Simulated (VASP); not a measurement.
# Si (a cell with a defect) in VASP: molecular dynamics with PBE+D3(BJ)

Aim: the molecular dynamics of Si (a cell with a defect) with PBE+D3(BJ).

All numbers are computed with VASP 6.6.1; they aren't measurements. Logs are shortened: lines on timing, memory, paths and dates and some standing lists are left out, and cuts for length are marked.

## 1. The cell of the first run

The cell holds a defect, 17 atoms: a = 7.679 Å, b = 7.679 Å, c = 7.679 Å, α = 60.00°, β = 60.00°, γ = 60.00°.

## 2. Molecular dynamics, PBE+D3(BJ)

INCAR reads:

```
SYSTEM = Si
PREC = Accurate
ENCUT = 520
EDIFF = 1E-5
ISMEAR = -1
SIGMA = 0.02
LREAL = Auto
LASPH = .True.
NELM = 60
ALGO = Normal
ISIF = 2
LWAVE = .False.
LCHARG = .False.
GGA = PE
IVDW = 12
NBANDS = 48
IBRION = 0
NSW = 40
POTIM = 2.0
TEBEG = 1500.0
TEEND = 1500.0
ISYM = 0
NELMIN = 4
RANDOM_SEED = 336108 0 0
MDALGO = 3
LANGEVIN_GAMMA = 10
```

KPOINTS reads:

```
regular mesh
0
Gamma
  2 2 2
  0 0 0
```

POSCAR reads:

```
Si
1.0
    0.0000000000      5.4300000000      5.4300000000
    5.4300000000      0.0000000000      5.4300000000
    5.4300000000      5.4300000000      0.0000000000
Si
17
Direct
   -0.0029330000     -0.0030251200      0.0026912900
    0.1233564200      0.1232191100      0.1302706600
    0.0007490400      0.0003484100      0.4988861000
    0.1231099800      0.1228850600      0.6225529200
   -0.0028981000      0.5033648800      0.0025754400
    0.1261089400      0.6247181500      0.1245073100
   -0.0029303800      0.5031424800      0.4968586800
    0.1230984900      0.6317993100      0.6224160000
    0.5035488900     -0.0029800100      0.0024626100
    0.6248207100      0.1260930300      0.1244348100
    0.5034176700     -0.0031055500      0.4967787300
    0.6322195900      0.1228408800      0.6222868700
    0.4999939400      0.4999722600      0.0000604600
    0.6248285000      0.6247113700      0.1243619400
    0.5034266800      0.5031317100      0.4966892700
    0.6247629600      0.6245844000      0.6262023700
    0.2507331800      0.2503378300      0.7489119500
```

Potentials or basis: VASP PAW PBE potentials, release 64 (Si).

Started as:

```bash
cat potpaw_PBE.64/Si/POTCAR > POTCAR
mpirun -np 1 vasp_std > vasp.out
```

OUTCAR:

```text
SYSTEM = Si
   PREC = Accurate
   ENCUT = 520
   EDIFF = 1E-5
   ISMEAR = -1
   LREAL = Auto
   LASPH = .True.
   NELM = 60
   ISIF = 2
   GGA = PE
   IVDW = 12
   IBRION = 0
   NSW = 40
   POTIM = 2.0
   TEBEG = 1500.0
   ISYM = 0
   NELMIN = 4
 IVDW          = 12

 ion  position               nearest neighbor table
   1  0.997  0.997  0.003-  10 2.33   6 2.33   2 2.38   4 2.38  17 2.75
   2  0.123  0.123  0.130-   3 2.31   1 2.38   5 2.38   9 2.38  17 2.39
   3  0.001  0.000  0.499-  12 2.31   8 2.31   4 2.31   2 2.31
   4  0.123  0.123  0.623-   3 2.31   1 2.38   7 2.38  11 2.38  17 2.39
   5  0.997  0.503  0.003-  14 2.33   6 2.33   2 2.38   8 2.38  17 2.75
   6  0.126  0.625  0.125-   1 2.33   5 2.33   7 2.33  13 2.34
   7  0.997  0.503  0.497-  16 2.33   6 2.33   8 2.38   4 2.38  17 2.75
   8  0.123  0.632  0.622-   3 2.31   5 2.38   7 2.38  15 2.38  17 2.39
   9  0.504  0.997  0.002-  14 2.33  10 2.33  12 2.38   2 2.38  17 2.75
  10  0.625  0.126  0.124-   1 2.33   9 2.33  11 2.33  13 2.34
  11  0.503  0.997  0.497-  16 2.33  10 2.33  12 2.38   4 2.38  17 2.75
  12  0.632  0.123  0.622-   3 2.31   9 2.38  11 2.38  15 2.38  17 2.39
  13  0.500  0.500  0.000-  16 2.34  14 2.34  10 2.34   6 2.34
  14  0.625  0.625  0.124-   5 2.33   9 2.33  15 2.33  13 2.34
  15  0.503  0.503  0.497-  16 2.33  14 2.33  12 2.38   8 2.38  17 2.74
  16  0.625  0.625  0.626-  15 2.33   7 2.33  11 2.33  13 2.34
  17  0.251  0.250  0.749-   2 2.39   4 2.39   8 2.39  12 2.39  15 2.74  11 2.75   7 2.75   9 2.75
                             5 2.75   1 2.75

IMPORTANT INFORMATION: All symmetrisations will be switched off!
NOSYMM: (Re-)initialisation of all symmetry stuff for point group C_1.

----------------------------------------------------------------------------------------

                                     Primitive cell

  volume of cell :     320.2060

  direct lattice vectors                    reciprocal lattice vectors
     0.000000000  5.430000000  5.430000000    -0.092081031  0.092081031  0.092081031
     5.430000000  0.000000000  5.430000000     0.092081031 -0.092081031  0.092081031
     5.430000000  5.430000000  0.000000000     0.092081031  0.092081031 -0.092081031

  length of vectors
     7.679179644  7.679179644  7.679179644     0.159489025  0.159489025  0.159489025

  position of ions in fractional coordinates (direct lattice)
     0.997067000  0.996974880  0.002691290
     0.123356420  0.123219110  0.130270660
     0.000749040  0.000348410  0.498886100
     0.123109980  0.122885060  0.622552920
     0.997101900  0.503364880  0.002575440
     0.126108940  0.624718150  0.124507310
[... 9 lines left out ...]
     0.624762960  0.624584400  0.626202370
     0.250733180  0.250337830  0.748911950

  ion indices of the primitive-cell ions
   primitive index   ion index
                 1           1
                 2           2
                 3           3
                 4           4
                 5           5
                 6           6
[... 9 lines left out ...]
                16          16
                17          17

[... 67 lines left out ...]
   EMIN   =  10.00;   EMAX   =-10.00  energy-range for DOS
   EFERMI =   0.00;   METHOD = LEGACY
   ISMEAR =    -1;   SIGMA  =   0.02  broadening in eV -4-tet -1-fermi 0-gaus
   EFERMI_NEDOS =   21; number of points for ismear=-14 and -15
   IALGO  =     38    algorithm
   IMIX   =      4    mixing-type and parameters
     AMIX     =   0.40;   BMIX     =  1.00
     AMIX_MAG =   1.60;   BMIX_MAG =  1.00
  volume/ion in A,a.u.               =      18.84       127.11
  Fermi-wavevector in a.u.,A,eV,Ry     =   0.976715  1.845724 12.979587  0.953973
  Thomas-Fermi vector in A             =   2.107356
   LORBIT       =      0    0 simple, 1 ext, 2 COOP (PROOUT), +10 PAW based schemes
   GGA     = PE    functional components
   LHFCALC =     F    Hartree Fock is set to
   AEXX    =    0.0000 exact exchange contribution
   IVDW    =    12    specifies the selected vdW correction
   LEPSILON=     F    determine dielectric tensor
   LRPA    =     F    only Hartree local field effects (RPA)
 molecular dynamics for ions
 non-spin polarized calculation
  energy-cutoff  :      520.00
  volume of cell :      320.21
 maximum number of plane-waves:      8646
 NGX is ok and might be reduce to    60
   NGX = 29   NGY = 29   NGZ = 29

--------------------------------------- Ionic step        1  -------------------------------------------

 number of electron      68.0000001 magnetization

 Free energy of the ion-electron system (eV)
  ---------------------------------------------------
  ext. energy  EPLUGINS =         0.00000000
  ---------------------------------------------------
  free energy    TOTEN  =       -87.99583480 eV

  energy without entropy =      -87.98568422  energy(sigma->0) =      -87.99075951

------------------------ aborting loop because EDIFF is reached ----------------------------------------

 Edisp (eV)   -5.64336

 E8    (eV) :    -2.3346
[... 176 lines left out ...]
  ENERGY OF THE ELECTRON-ION-THERMOSTAT SYSTEM (eV)
  ---------------------------------------------------
% ion-electron   TOTEN  =       -93.371423  see above
  kinetic energy EKIN   =         3.427886
  kin. lattice  EKIN_LAT=         0.000000  (temperature 1559.95 K)
  nose potential ES     =         0.000000
  nose kinetic   EPS    =         0.000000
  ---------------------------------------------------
  total energy   ETOTAL =       -89.943537 eV

[... ionic steps 4 to 37 ...]

--------------------------------------- Ionic step       38  -------------------------------------------

 number of electron      68.0000000 magnetization

------------------------ aborting loop because EDIFF is reached ----------------------------------------
[... 125 lines left out ...]
--------------------------------------- Ionic step       40  -------------------------------------------

 number of electron      68.0000000 magnetization

 Free energy of the ion-electron system (eV)
  ---------------------------------------------------
  ext. energy  EPLUGINS =         0.00000000
  ---------------------------------------------------
  free energy    TOTEN  =       -85.12461493 eV

  energy without entropy =      -85.11673592  energy(sigma->0) =      -85.12067543

 E-fermi :   6.7539     XC(G=0):  -9.7146

 val. band max:        6.7474838589   @ k =   0.0000   0.0000   0.0000
 cond. band min:       6.7644342242   @ k =   0.0000   0.5000   0.0000
 fundamental gap:      0.0169503653
 Fermi energy:         6.7539333002

 k-point     1 :       0.0000    0.0000    0.0000
  band No.  band energies     occupation
      1      -6.3117      2.00000
      2      -3.9464      2.00000
      3      -3.8950      2.00000
      4      -3.5603      2.00000
      5      -3.3774      2.00000
      6      -2.6642      2.00000
[... 381 lines left out ...]
     45      10.0274      0.00000
     46      10.2945      0.00000
 [bands above 46 left out]

------------------------ aborting loop because EDIFF is reached ----------------------------------------

 Edisp (eV)   -5.65182

 E8    (eV) :    -2.3362
[... 46 lines left out ...]
  ENERGY OF THE ELECTRON-ION-THERMOSTAT SYSTEM (eV)
  ---------------------------------------------------
% ion-electron   TOTEN  =       -90.776439  see above
  kinetic energy EKIN   =         1.674276
  kin. lattice  EKIN_LAT=         0.000000  (temperature  761.92 K)
  nose potential ES     =         0.000000
  nose kinetic   EPS    =         0.000000
  ---------------------------------------------------
  total energy   ETOTAL =       -89.102163 eV
```

CONTCAR:

```text
Si
   1.00000000000000
     0.0000000000000000    5.4299999999999997    5.4299999999999997
     5.4299999999999997    0.0000000000000000    5.4299999999999997
     5.4299999999999997    5.4299999999999997    0.0000000000000000
  Si
    17
Direct
     0.9779160259373058    1.0254272225816907   -0.0322883733571701
     0.1395785820801328    0.1020796650932246    0.1040614945218907
    -0.0318799174365400    0.0171939115180156    0.4658987129945838
     0.0738350080844427    0.1448581811891133    0.6080016282520929
     1.0752806632707075    0.4673283500876287   -0.0215878534362842
     0.1256173603943732    0.6660614924847915    0.0946979214886612
[... 9 lines left out ...]
     0.6038389021870442    0.6327967189904465    0.6195088587878239
     0.2558450376350205    0.2337024986753906    0.6825301014494178

 -0.19302173E-04  0.16564613E-03 -0.22687431E-02
 -0.98417770E-03  0.54373082E-02 -0.41922472E-02
 -0.36663210E-02 -0.30042642E-02  0.17018209E-02
 -0.17100807E-02  0.24404365E-02  0.38055450E-02
 -0.99150838E-02 -0.74031973E-02  0.10184715E-02
  0.74565756E-02 -0.27222552E-02  0.68496931E-02
[... 9 lines left out ...]
  0.61633352E-03  0.61471172E-02 -0.49944221E-02
  0.46052333E-02 -0.14790661E-01  0.10770483E-02

           1
   2.00000000000000
  0.10000000E+01  0.00000000E+00  0.00000000E+00  0.00000000E+00
  0.97753227E+00  0.24975346E-01  0.96815639E+00
  0.13998912E+00  0.10012502E+00  0.10565365E+00
  0.96855542E+00  0.17385397E-01  0.46435683E+00
  0.75300213E-01  0.14479465E+00  0.60743530E+00
  0.75930821E-01  0.46705332E+00  0.97503521E+00
  0.12500426E+00  0.66919750E+00  0.94308350E-01
[... 43 lines left out ...]
  0.00000000E+00  0.00000000E+00  0.00000000E+00
  0.00000000E+00  0.00000000E+00  0.00000000E+00
```

It took 1.8 h on 1 thread of Intel Xeon 8259CL, shared host; peak memory 0.68 GiB.

Results:

| Quantity | Value |
| --- | --- |
| Dispersion energy per atom | -0.332 eV |

The path:
| step | potential energy change (eV) | largest force (eV/Å) | pressure (GPa) | volume (Å³) | temperature (K) |
| --- | --- | --- | --- | --- | --- |
| 1 | 0.0000 | 0.0239 | 2.38 | 320.21 | 1510 |
| 2 | 0.0661 | 0.6014 | 2.48 | 320.21 | 1598 |
| 3 | 0.2678 | 1.2323 | 2.69 | 320.21 | 1560 |
| 4 | 0.5642 | 1.8008 | 2.96 | 320.21 | 1420 |
| 5 | 0.9390 | 2.2749 | 3.28 | 320.21 | 1295 |
| 6 | 1.3149 | 2.7084 | 3.60 | 320.21 | 1091 |
| 7 | 1.6721 | 3.0471 | 3.90 | 320.21 | 863 |
| 8 | 1.9896 | 3.3438 | 4.15 | 320.21 | 698 |
| 9 | 2.2362 | 3.4705 | 4.34 | 320.21 | 600 |
| 10 | 2.3860 | 3.3666 | 4.45 | 320.21 | 558 |
| 11 | 2.3985 | 3.3411 | 4.43 | 320.21 | 559 |
| 12 | 2.3862 | 3.2633 | 4.37 | 320.21 | 568 |
| 13 | 2.3545 | 3.1827 | 4.25 | 320.21 | 557 |
| 14 | 2.2915 | 3.0518 | 4.12 | 320.21 | 605 |
| 15 | 2.2075 | 2.8815 | 3.96 | 320.21 | 728 |
| 16 | 2.1193 | 2.7031 | 3.81 | 320.21 | 788 |
| 17 | 2.0588 | 2.5818 | 3.65 | 320.21 | 824 |
| 18 | 2.0168 | 2.4851 | 3.49 | 320.21 | 913 |
| 19 | 1.9502 | 2.3963 | 3.26 | 320.21 | 1003 |
| 20 | 1.9068 | 2.3709 | 3.07 | 320.21 | 1039 |
| 21 | 1.8476 | 2.2481 | 2.92 | 320.21 | 1075 |
| 22 | 1.7752 | 2.4347 | 2.78 | 320.21 | 1150 |
| 23 | 1.7249 | 2.7000 | 2.68 | 320.21 | 1252 |
| 24 | 1.7179 | 2.9210 | 2.61 | 320.21 | 1317 |
| 25 | 1.7368 | 3.1302 | 2.56 | 320.21 | 1333 |
| 26 | 1.7946 | 3.3671 | 2.55 | 320.21 | 1366 |
| 27 | 1.8812 | 3.6977 | 2.59 | 320.21 | 1373 |
| 28 | 2.0218 | 4.1167 | 2.67 | 320.21 | 1306 |
| 29 | 2.1804 | 4.4627 | 2.78 | 320.21 | 1276 |
| 30 | 2.3266 | 4.5280 | 2.91 | 320.21 | 1205 |
| 31 | 2.4762 | 4.5357 | 3.00 | 320.21 | 1070 |
| 32 | 2.5586 | 4.3952 | 3.04 | 320.21 | 1030 |
| 33 | 2.5710 | 4.0459 | 3.01 | 320.21 | 1044 |
| 34 | 2.5186 | 3.5724 | 2.93 | 320.21 | 1061 |
| 35 | 2.4744 | 3.1343 | 2.84 | 320.21 | 1098 |
| 36 | 2.4652 | 2.7989 | 2.77 | 320.21 | 1137 |
| 37 | 2.5079 | 2.5215 | 2.72 | 320.21 | 1034 |
| 38 | 2.5923 | 2.6319 | 2.74 | 320.21 | 897 |
| 39 | 2.7119 | 2.8320 | 2.77 | 320.21 | 823 |
| 40 | 2.8628 | 2.8803 | 2.83 | 320.21 | 762 |

Caveat: the k points lie up to 0.50 Å⁻¹ apart.
